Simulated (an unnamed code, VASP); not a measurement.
# Cross-check of SnTeSe between VASP and the unnamed code, part 2 of 2

Wanted: the spread between two codes on one cell, functional and k mesh. The cell is taken from a series of runs on this material, whose earlier steps may have relaxed, scaled, displaced or heated it; both programs get it as it stands.

VASP 6.6.1 and the unnamed code.

So far: Starting point; the unnamed code: zone-centre phonons, PBE.

## (3) VASP: zone-centre phonons, PBE

Level of this step: PBE; plane waves and PAW (Sn_d, Se, Te) (VASP).

The same cell, functional, mesh and smearing now go to VASP, with its own data sets.

Lines of VASP's logs that name or quote its potential files are left out.

File INCAR:

```
SYSTEM = SnTeSe
PREC = Accurate
ENCUT = 500
EDIFF = 1E-08
NELM = 120
ISMEAR = 1
SIGMA = 0.2
LREAL = .FALSE.
ALGO = Normal
GGA = PE
NBANDS = 19
LORBIT = 11
LWAVE = .FALSE.
LCHARG = .FALSE.
ISIF = 2
IBRION = 8
LASPH = .TRUE.
GGA_COMPAT = .FALSE.
NELMDL = -8
KPAR = 2
```

File POSCAR:

```
SnTeSe
1.0
    3.9926122787      0.0000000000      0.0000000000
   -1.9963061393      3.5614347706      0.0000000000
    0.0000000000      0.0000000000     30.0000000000
Sn Se Te
1 1 1
Direct
    0.9979906769      0.9959813537      0.3351191392
    0.3327262457      0.6654524912      0.3866729345
    0.6692830776      0.3385661550      0.2748745927
```

File KPOINTS:

```
Automatic mesh
0
Gamma
12 12 1
0 0 0
```

The projector-augmented-wave data sets are Sn_d, Se and Te (PBE family, release 64).

The run is started by

```console
> mpirun -np 2 vasp_std
```

Numbers of over 12 decimals in the logs are rounded to 6 here.

The log of the run:

```text
[banner, memory and clock lines left out]
running    2 mpi-ranks, on    1 nodes
 distrk:  each k-point on    1 cores,    2 groups
 distr:  one band on    1 cores,    1 groups

 POSCAR found type information on POSCAR SnSeTe
 POSCAR found :  3 types and       3 ions
 LDA part: xc-table for (Slater+PW92), standard interpolation
 POSCAR, INCAR and KPOINTS ok, starting setup
 FFT: planning ... GRIDC
 FFT: planning ... GRID_SOFT
 FFT: planning ... GRID
 WAVECAR not read
 entering main loop
       N       E                     dE             d eps       ncg     rms          rms(c)
DAV:   1     0.164085128892E+03    0.16409E+03   -0.98728E+03  1970   0.960E+02
DAV:   2     0.697623769843E+01   -0.15711E+03   -0.15399E+03  2174   0.209E+02
DAV:   3    -0.106461423348E+02   -0.17622E+02   -0.17523E+02  2097   0.797E+01
DAV:   4    -0.111862210891E+02   -0.54008E+00   -0.53932E+00  2356   0.168E+01
DAV:   5    -0.111974745490E+02   -0.11253E-01   -0.11253E-01  2471   0.226E+00
DAV:   6    -0.111976011353E+02   -0.12659E-03   -0.12659E-03  2386   0.214E-01
DAV:   7    -0.111976064228E+02   -0.52875E-05   -0.52874E-05  2532   0.380E-02
DAV:   8    -0.111976065079E+02   -0.85066E-07   -0.85292E-07  2362   0.480E-03    0.556E+00
DAV:   9    -0.110072593909E+02    0.19035E+00   -0.62522E-01  2115   0.633E+00    0.340E+00
DAV:  10    -0.110036822089E+02    0.35772E-02   -0.27796E-01  1797   0.314E+00    0.837E-01
DAV:  11    -0.109983563240E+02    0.53259E-02   -0.54087E-02  2101   0.135E+00    0.308E-01
DAV:  12    -0.109976624799E+02    0.69384E-03   -0.42244E-03  2035   0.512E-01    0.208E-01
DAV:  13    -0.109977134175E+02   -0.50938E-04   -0.15009E-03  1923   0.188E-01    0.748E-02
DAV:  14    -0.109977012736E+02    0.12144E-04   -0.43711E-04  2127   0.102E-01    0.280E-02
[...]
DAV:  24    -0.109978962496E+02   -0.16130E-05   -0.45185E-08  1740   0.536E-04    0.133E-04
DAV:  25    -0.109978968677E+02   -0.61813E-06   -0.29710E-09  1779   0.219E-04    0.134E-04
DAV:  26    -0.109978973349E+02   -0.46724E-06   -0.30361E-09  1476   0.171E-04    0.369E-05
DAV:  27    -0.109978975139E+02   -0.17898E-06    0.21493E-10  1815   0.103E-04    0.570E-05
DAV:  28    -0.109978975965E+02   -0.82583E-07    0.77141E-10  1572   0.716E-05    0.147E-05
DAV:  29    -0.109978976291E+02   -0.32631E-07    0.11414E-09  1783   0.398E-05    0.129E-05
DAV:  30    -0.109978976402E+02   -0.11094E-07    0.12584E-09  1632   0.223E-05    0.513E-06
DAV:  31    -0.109978976447E+02   -0.44552E-08    0.12778E-09  1529   0.162E-05
   1 F= -.10997898E+02 E0= -.10998065E+02  d E =0.503015E-03
 Linear response reoptimize wavefunctions to high precision
DAV:   1    -0.109978976462E+02   -0.14875E-08    0.12967E-09  1687   0.879E-06
DAV:   2    -0.109978976462E+02   -0.72760E-11    0.12935E-09  1152   0.399E-06
DAV:   3    -0.109978976462E+02    0.14552E-10    0.13025E-09  1174   0.239E-06
 Linear response DOF=           9
 Linear response progress:
  Degree of freedom:   1/  9
       N       E                     dE             d eps       ncg     rms          rms(c)
RMM:   1    -0.210010015297E+00   -0.21001E+00    0.60845E-01  3325   0.125E+01
RMM:   2    -0.215422771905E+00   -0.54128E-02   -0.14520E-02  5099   0.865E-01    0.775E-02
RMM:   3    -0.215328809565E+00    0.93962E-04   -0.12397E-03  5563   0.242E-01    0.405E-02
RMM:   4    -0.215111923469E+00    0.21689E-03   -0.12272E-04  5749   0.778E-02    0.200E-02
RMM:   5    -0.214993399857E+00    0.11852E-03   -0.21072E-05  5529   0.327E-02    0.517E-03
RMM:   6    -0.214993461934E+00   -0.62078E-07   -0.27818E-06  6226   0.125E-02    0.270E-03
RMM:   7    -0.215002615380E+00   -0.91534E-05   -0.31762E-07  6039   0.491E-03    0.321E-04
RMM:   8    -0.215001956205E+00    0.65918E-06    0.56946E-09  6323   0.198E-03    0.264E-04
RMM:   9    -0.215003522334E+00   -0.15661E-05    0.26703E-08  6047   0.882E-04    0.281E-05
RMM:  10    -0.215003639194E+00   -0.11686E-06    0.81220E-08  6537   0.409E-04    0.150E-05
RMM:  11    -0.215003612184E+00    0.27010E-07    0.35759E-08  6329   0.202E-04    0.138E-05
RMM:  12    -0.215003615213E+00   -0.30292E-08    0.31734E-08  6344   0.110E-04    0.471E-06
[...]
RMM:   9    -0.236836528628E+00   -0.33336E-05    0.18361E-07  3543   0.190E-03    0.557E-04
RMM:  10    -0.236839997475E+00   -0.34688E-05   -0.34551E-09  3497   0.940E-04    0.150E-04
RMM:  11    -0.236842434352E+00   -0.24369E-05   -0.41013E-09  3464   0.584E-04    0.629E-05
RMM:  12    -0.236842897605E+00   -0.46325E-06    0.91875E-08  3429   0.375E-04    0.122E-04
RMM:  13    -0.236841837893E+00    0.10597E-05    0.11481E-07  3341   0.351E-04    0.380E-05
RMM:  14    -0.236841960359E+00   -0.12247E-06    0.10693E-07  3439   0.112E-04    0.181E-05
RMM:  15    -0.236841992627E+00   -0.32268E-07    0.10962E-08  3616   0.529E-05    0.680E-06
RMM:  16    -0.236841975809E+00    0.16818E-07    0.15569E-08  3429   0.375E-05    0.660E-06
RMM:  17    -0.236842032698E+00   -0.56889E-07    0.13091E-08  3472   0.217E-05    0.327E-06
RMM:  18    -0.236842046115E+00   -0.13418E-07    0.56233E-09  3289   0.219E-05    0.173E-06
RMM:  19    -0.236842049497E+00   -0.33821E-08    0.47527E-09  3405   0.903E-06    0.163E-06
 first order change of Fermi-energy   0.12012E+01
 force on displaced ion       1 direction 3 :   0.000   0.162 -10.417
 Linear response progress:
[...]
RMM:   8    -0.805919515436E-01   -0.40160E-05   -0.15873E-08  3189   0.678E-04    0.187E-04
RMM:   9    -0.805924778409E-01   -0.52630E-06   -0.50859E-09  3308   0.268E-04    0.404E-05
RMM:  10    -0.805923234616E-01    0.15438E-06   -0.60691E-09  3491   0.103E-04    0.125E-05
RMM:  11    -0.805923850154E-01   -0.61554E-07   -0.47075E-08  3619   0.374E-05    0.980E-06
RMM:  12    -0.805924120687E-01   -0.27053E-07    0.50717E-08  3384   0.200E-05    0.313E-06
RMM:  13    -0.805924227646E-01   -0.10696E-07    0.24396E-08  3508   0.124E-05    0.268E-06
RMM:  14    -0.805924167123E-01    0.60524E-08   -0.86705E-09  3068   0.172E-05    0.195E-06
 first order change of Fermi-energy   0.14943E-01
 force on displaced ion       2 direction 2 :  -0.000  -1.896   0.250
 Linear response progress:
  Degree of freedom:   6/  9
       N       E                     dE             d eps       ncg     rms          rms(c)
RMM:   1    -0.111113027368E+00   -0.11111E+00    0.82157E-02  3717   0.140E+00
RMM:   2    -0.109572936883E+00    0.15401E-02   -0.24541E-03  2932   0.238E-01    0.785E-02
RMM:   3    -0.109352174747E+00    0.22076E-03   -0.23555E-04  3174   0.807E-02    0.407E-02
RMM:   4    -0.109312472850E+00    0.39702E-04   -0.55546E-05  3081   0.379E-02    0.247E-02
RMM:   5    -0.109292082429E+00    0.20390E-04   -0.30457E-05  3170   0.298E-02    0.847E-03
RMM:   6    -0.109288259220E+00    0.38232E-05   -0.24725E-06  3324   0.964E-03    0.373E-03
RMM:   7    -0.109287205639E+00    0.10536E-05   -0.45260E-07  3159   0.368E-03    0.881E-04
RMM:   8    -0.109289149758E+00   -0.19441E-05   -0.29199E-08  3081   0.139E-03    0.377E-04
RMM:   9    -0.109290674198E+00   -0.15244E-05   -0.27921E-08  3315   0.811E-04    0.170E-04
RMM:  10    -0.109291962813E+00   -0.12886E-05   -0.40933E-08  3258   0.554E-04    0.876E-05
RMM:  11    -0.109293470665E+00   -0.15079E-05   -0.69118E-08  3150   0.464E-04    0.632E-05
RMM:  12    -0.109294221840E+00   -0.75118E-06   -0.34797E-07  3271   0.287E-04    0.322E-05
RMM:  13    -0.109294230651E+00   -0.88102E-08   -0.72747E-08  3546   0.105E-04    0.187E-05
 first order change of Fermi-energy  -0.23934E+00
 force on displaced ion       2 direction 3 :   0.000   0.250  -6.987
 Linear response progress:
  Degree of freedom:   7/  9
       N       E                     dE             d eps       ncg     rms          rms(c)
RMM:   1    -0.438109420525E-01   -0.43811E-01    0.31043E-02  6331   0.878E-01
RMM:   2    -0.435714621789E-01    0.23948E-03   -0.19902E-03  5020   0.231E-01    0.614E-02
RMM:   3    -0.436903560155E-01   -0.11889E-03   -0.13461E-04  5449   0.679E-02    0.406E-02
RMM:   4    -0.438260996609E-01   -0.13574E-03   -0.22795E-05  5559   0.291E-02    0.114E-02
RMM:   5    -0.438713950434E-01   -0.45295E-04   -0.20179E-06  5963   0.976E-03    0.302E-03
RMM:   6    -0.438723602106E-01   -0.96517E-06   -0.14525E-08  5606   0.353E-03    0.468E-04
RMM:   7    -0.438740209596E-01   -0.16607E-05   -0.22621E-08  5910   0.961E-04    0.230E-04
RMM:   8    -0.438747328694E-01   -0.71191E-06    0.83101E-10  5552   0.373E-04    0.379E-05
RMM:   9    -0.438747435634E-01   -0.10694E-07    0.91313E-08  6297   0.117E-04    0.190E-05
RMM:  10    -0.438747091607E-01    0.34403E-07   -0.88016E-08  5629   0.469E-05    0.602E-06
RMM:  11    -0.438747307892E-01   -0.21629E-07   -0.29348E-08  6422   0.153E-05    0.409E-06
RMM:  12    -0.438747518454E-01   -0.21056E-07    0.83071E-09  5497   0.538E-06    0.952E-07
RMM:  13    -0.438747548878E-01   -0.30424E-08    0.16280E-08  4668   0.278E-06    0.342E-07
 first order change of Fermi-energy   0.43910E-04
 force on displaced ion       3 direction 1 :  -1.700   0.001  -0.002
 Linear response progress:
  Degree of freedom:   8/  9
       N       E                     dE             d eps       ncg     rms          rms(c)
RMM:   1    -0.443652285401E-01   -0.44365E-01    0.33925E-02  3670   0.895E-01
RMM:   2    -0.441505499255E-01    0.21468E-03   -0.21240E-03  2934   0.233E-01    0.639E-02
RMM:   3    -0.442595123112E-01   -0.10896E-03   -0.13959E-04  3215   0.685E-02    0.423E-02
RMM:   4    -0.443896279384E-01   -0.13012E-03   -0.22798E-05  3215   0.291E-02    0.119E-02
RMM:   5    -0.444361770275E-01   -0.46549E-04   -0.25487E-06  3397   0.103E-02    0.320E-03
RMM:   6    -0.444355703426E-01    0.60668E-06   -0.18555E-07  3236   0.305E-03    0.168E-03
RMM:   7    -0.444373473044E-01   -0.17770E-05   -0.84152E-08  3234   0.180E-03    0.353E-04
RMM:   8    -0.444386284869E-01   -0.12812E-05   -0.44355E-09  3362   0.539E-04    0.150E-04
RMM:   9    -0.444391393118E-01   -0.51082E-06    0.22976E-08  3268   0.245E-04    0.318E-05
RMM:  10    -0.444391440831E-01   -0.47713E-08    0.69121E-08  3481   0.848E-05    0.174E-05
 first order change of Fermi-energy   0.16412E+00
 force on displaced ion       3 direction 2 :  -0.000  -2.098  -0.170
 Linear response progress:
  Degree of freedom:   9/  9
       N       E                     dE             d eps       ncg     rms          rms(c)
RMM:   1    -0.747938044189E-01   -0.74794E-01    0.45626E-02  3698   0.989E-01
RMM:   2    -0.742441712871E-01    0.54963E-03   -0.20432E-03  3086   0.218E-01    0.890E-02
RMM:   3    -0.740716208577E-01    0.17255E-03   -0.21517E-04  3093   0.759E-02    0.578E-02
RMM:   4    -0.741052391294E-01   -0.33618E-04   -0.46582E-05  3054   0.334E-02    0.336E-02
RMM:   5    -0.740891744983E-01    0.16065E-04   -0.14089E-05  3171   0.206E-02    0.106E-02
RMM:   6    -0.740887266444E-01    0.44785E-06   -0.11690E-06  3085   0.695E-03    0.708E-03
RMM:   7    -0.740883295069E-01    0.39714E-06   -0.46050E-07  3190   0.408E-03    0.171E-03
RMM:   8    -0.740892305460E-01   -0.90104E-06   -0.33568E-08  3175   0.128E-03    0.547E-04
RMM:   9    -0.740913740441E-01   -0.21435E-05   -0.44833E-08  3277   0.830E-04    0.363E-04
RMM:  10    -0.740925641505E-01   -0.11901E-05   -0.39255E-08  3421   0.394E-04    0.220E-04
RMM:  11    -0.740942218721E-01   -0.16577E-05   -0.28877E-07  3298   0.512E-04    0.109E-04
RMM:  12    -0.740942604340E-01   -0.38562E-07   -0.22321E-07  3378   0.156E-04    0.420E-05
RMM:  13    -0.740945979386E-01   -0.33750E-06    0.96181E-08  3367   0.197E-04    0.241E-05
RMM:  14    -0.740946225628E-01   -0.24624E-07    0.56969E-08  3171   0.824E-05    0.260E-05
RMM:  15    -0.740946195912E-01    0.29716E-08   -0.28059E-08  3311   0.892E-05    0.136E-05
 first order change of Fermi-energy  -0.96303E+00
 force on displaced ion       3 direction 3 :  -0.000  -0.171  -5.316
 Linear response finished
```

From OUTCAR (step 3):

```text
ion  position               nearest neighbor table
   1  0.998  0.996  0.335-   2 2.79   2 2.79   2 2.84   3 2.96   3 2.96   3 2.96
   2  0.333  0.665  0.387-   1 2.79   1 2.79   1 2.84
   3  0.669  0.339  0.275-   1 2.96   1 2.96   1 2.96

  LATTYP: Found a base centered orthorhombic cell.
 ALAT       =     3.9926122787
 B/A-ratio  =     1.7840123318
 C/A-ratio  =     7.5138776084

 Subroutine GETGRP returns: Found  2 space group operations
 (whereof  2 operations were pure point group operations)

The static configuration has the point symmetry C_1h.

 Found     43 irreducible k-points:

   k-points           NKPTS =     43   k-points in BZ     NKDIM =     43   number of bands    NBANDS=     19

   dimension x,y,z NGX =    30 NGY =   30 NGZ =  224
   dimension x,y,z NGXF=    60 NGYF=   60 NGZF=  448

   ENCUT  =  500.0 eV  36.75 Ry    6.06 a.u.   7.28  7.44 54.70*2*pi/ulx,y,z

   NELECT =      26.0000    total number of electrons

 k-points in reciprocal lattice and weights: Automatic mesh
   0.00000000  0.00000000  0.00000000       0.007
   0.08333333  0.00000000  0.00000000       0.028
   0.16666667  0.00000000  0.00000000       0.028
   0.25000000  0.00000000  0.00000000       0.028
   0.33333333 -0.00000000  0.00000000       0.028
   0.41666667 -0.00000000  0.00000000       0.028
   0.50000000  0.00000000  0.00000000       0.014
   0.00000000  0.08333333  0.00000000       0.014
   0.08333333  0.08333333  0.00000000       0.028
[...]
0.16666667  0.41666667  0.00000000       0.014
   0.00000000  0.50000000  0.00000000       0.007

 average (electrostatic) potential at core
       1-110.4076       2 -61.1692       3 -97.0671

  Total       -0.4734362     -0.9486563      0.0261596     -0.0000000     -0.0003615     -0.0000000
  in kB       -1.7781509     -3.5630021      0.0982515     -0.0000000     -0.0013577     -0.0000000
  external PRESSURE =      -1.7476339 kB  Pullay stress =       0.0000000 kB

  energy-cutoff  :      500.00
  volume of cell :      426.58
      direct lattice vectors                 reciprocal lattice vectors
     3.992612279  0.000000000  0.000000000     0.250462587  0.140392856  0.000000000
    -1.996306139  3.561434771  0.000000000     0.000000000  0.280785713  0.000000000
     0.000000000  0.000000000 30.000000000     0.000000000  0.000000000  0.033333333

 POSITION                                       TOTAL-FORCE (eV/Angst)
 -----------------------------------------------------------------------------------
      1.99631      3.54712     10.05357         0.000000      0.000050     -0.007299
      0.00000      2.36997     11.60019        -0.000000     -0.000310      0.015277
      1.99631      1.20578      8.24624         0.000000      0.000260     -0.007978
 -----------------------------------------------------------------------------------
    total drift:                               -0.000000      0.000274     -0.000583

 Eigenvectors and eigenvalues of the dynamical matrix
 ----------------------------------------------------

   1 f  =    6.133993 THz    38.541015 2PiTHz  204.607982 cm-1    25.368145 meV
             X         Y         Z           dx          dy          dz
      1.996306  3.547123 10.053574     0.000000    0.023192   -0.723435
      0.000000  2.369966 11.600188    -0.000000   -0.039657    0.666884
      1.996306  1.205781  8.246238     0.000000    0.009243    0.172373

   2 f  =    3.966017 THz    24.919223 2PiTHz  132.292102 cm-1    16.402123 meV
             X         Y         Z           dx          dy          dz
      1.996306  3.547123 10.053574     0.000000    0.059266    0.333502
      0.000000  2.369966 11.600188    -0.000000   -0.016767    0.555282
      1.996306  1.205781  8.246238    -0.000000   -0.044717   -0.758054

   3 f  =    3.457003 THz    21.720988 2PiTHz  115.313194 cm-1    14.297007 meV
             X         Y         Z           dx          dy          dz
      1.996306  3.547123 10.053574    -0.728051   -0.000000    0.000000
      0.000000  2.369966 11.600188     0.657638    0.000000    0.000000
      1.996306  1.205781  8.246238     0.193530    0.000000   -0.000000

   4 f  =    3.203115 THz    20.125766 2PiTHz  106.844422 cm-1    13.247014 meV
             X         Y         Z           dx          dy          dz
      1.996306  3.547123 10.053574    -0.000000    0.768909    0.003259
      0.000000  2.369966 11.600188     0.000000   -0.555939   -0.063713
      1.996306  1.205781  8.246238     0.000000   -0.305935    0.045222

   5 f  =    2.428385 THz    15.257992 2PiTHz   81.002202 cm-1    10.042989 meV
             X         Y         Z           dx          dy          dz
      1.996306  3.547123 10.053574     0.000000    0.196836   -0.031564
      0.000000  2.369966 11.600188     0.000000    0.668376    0.000923
      1.996306  1.205781  8.246238    -0.000000   -0.715999    0.029631

   6 f  =    2.212370 THz    13.900734 2PiTHz   73.796736 cm-1     9.149625 meV
             X         Y         Z           dx          dy          dz
      1.996306  3.547123 10.053574    -0.314962    0.000000   -0.000000
      0.000000  2.369966 11.600188    -0.571644    0.000000    0.000000
      1.996306  1.205781  8.246238     0.757642   -0.000000    0.000000

   7 f/i=    0.003800 THz     0.023879 2PiTHz    0.126768 cm-1     0.015717 meV
             X         Y         Z           dx          dy          dz
      1.996306  3.547123 10.053574     0.000000   -0.534406    0.281877
      0.000000  2.369966 11.600188     0.000000   -0.435473    0.230346
      1.996306  1.205781  8.246238     0.000000   -0.553417    0.293238

   8 f/i=    0.005055 THz     0.031763 2PiTHz    0.168624 cm-1     0.020907 meV
             X         Y         Z           dx          dy          dz
      1.996306  3.547123 10.053574    -0.000000    0.283539    0.533814
      0.000000  2.369966 11.600188    -0.000000    0.229597    0.435671
      1.996306  1.205781  8.246238    -0.000000    0.292223    0.553833

   9 f/i=    0.019550 THz     0.122836 2PiTHz    0.652115 cm-1     0.080852 meV
             X         Y         Z           dx          dy          dz
      1.996306  3.547123 10.053574     0.608884    0.000000    0.000000
      0.000000  2.369966 11.600188     0.490647    0.000000    0.000000
      1.996306  1.205781  8.246238     0.623318    0.000000    0.000000

 ELASTIC MODULI CONTR FROM IONIC RELAXATION (kBar)
 Direction    XX          YY          ZZ          XY          YZ          ZX
 --------------------------------------------------------------------------------
 XX         -48.5411    -25.1266    -71.4584     -0.0000      9.5579      0.0000
 YY         -25.1266    -32.9591    -61.9528     -0.0000     -3.3398     -0.0000
 ZZ         -71.4584    -61.9528   -145.1141     -0.0000     -0.2933     -0.0000
 XY          -0.0000     -0.0000     -0.0000     -0.9146     -0.0000      0.0504
 YZ           9.5579     -3.3398     -0.2933     -0.0000    -24.3118     -0.0000
 ZX           0.0000     -0.0000     -0.0000      0.0504     -0.0000    -58.3653
 --------------------------------------------------------------------------------
```

## (4) Differences

Known differences besides the potentials themselves: the unnamed code cuts the interaction across the vacuum, VASP repeats the sheet without a dipole correction; the data sets hold 46 valence electrons in the unnamed code (on its PAW soft_1 files) and 26 in VASP; the cutoff is 420 eV in the unnamed code and 500 eV in VASP. Total energies have different zeros and are not compared.

The two programs side by side:

```csv
quantity,unnamed code,VASP,difference
optical mode 1 (cm⁻¹),73.8,73.8,+0.07 %
optical mode 2 (cm⁻¹),80.9,81.0,-0.11 %
optical mode 3 (cm⁻¹),106.9,106.8,+0.01 %
optical mode 4 (cm⁻¹),115.9,115.3,+0.48 %
optical mode 5 (cm⁻¹),132.0,132.3,-0.22 %
optical mode 6 (cm⁻¹),204.1,204.6,-0.24 %
```

Modes are paired by rising frequency, not by their patterns, so a pair may set unlike modes beside each other; they are those without the splitting of longitudinal modes. Where the cell holds vacuum, a pressure given here is an average over it and none of the material.

## (5) Summary of results

| Property | Result |
| --- | --- |
| r.m.s. difference of the optical zone-centre modes, each program's sorted by frequency (zone-centre phonons, PBE) | 0.33 cm⁻¹ |

In words: The r.m.s. difference of the optical zone-centre modes, each program's sorted by frequency is 0.33 cm⁻¹ (zone-centre phonons, PBE). The data sets hold unlike numbers of valence electrons (46 in the unnamed code and 26 in VASP), so part of the differences may come from the potentials. How closely two codes agree says nothing of how well the functional describes the real material.

[Lines on the potential files, build, host, timing and source positions are cut from VASP's logs without a mark.]

[Logs are printed without paths, hosts, clocks, repeated set-up lines and the standing remarks that a program may print on its own settings, such as how far it seeks lower states.]

[Hosts, paths, dates, database ids (printed as entryN), source tags and the programs' standing remarks are cut or masked in the printed files.]

[VASP runs that did not converge can be left out without a line of their own.]
